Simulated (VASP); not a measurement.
Consider the following.

```
CELL_PARAMETERS angstrom
     -1.87190     1.87190     1.87190
      1.87190    -1.87190     1.87190
      1.87190     1.87190    -1.87190
ATOMIC_POSITIONS crystal
  Na 0.00000 0.00000 0.00000
```

The numbers are results of PBE GGA, VASP's PBE PAW potentials (set 64) (plane waves; VASP), not measurements. Settings: 500 eV cut-off, 14×14×14 Γ-centred mesh, first-order Methfessel-Paxton smearing of 0.10 eV, potentials Na_pv.

Energy and stress use the plane-wave basis of the starting cell.

Task: The ions, cell shape and volume at an external pressure of 10.0 GPa are relaxed. What does this cell relax into?

Result: 
```
CELL_PARAMETERS angstrom
     -1.77471     1.77471     1.77471
      1.77471    -1.77471     1.77471
      1.77471     1.77471    -1.77471
ATOMIC_POSITIONS crystal
  Na 0.00000 0.00000 0.00000
```
Space group Im-3m (229), at a tolerance of 0.03 Å.

Task: How do energy and volume change from the first to the last step?

Result: The energy (σ→0) changes by +175.7 meV/atom and the volume by -14.8 %, in 3 ionic steps.

| step | E(σ→0) (eV) | max force (eV/Å) | pressure (GPa) | volume (Å³) |
|---|---|---|---|---|
| 1 | -1.1814 | 0.000 | 4.94 | 26.24 |
| 2 | -1.0555 | 0.000 | 8.60 | 23.22 |
| 3 | -1.0057 | 0.000 | 9.98 | 22.36 |

The compound is Na in the bcc structure. This run relaxes it under an external pressure of 10 GPa. Symmetry was kept, so distortions that lower it aren't found.
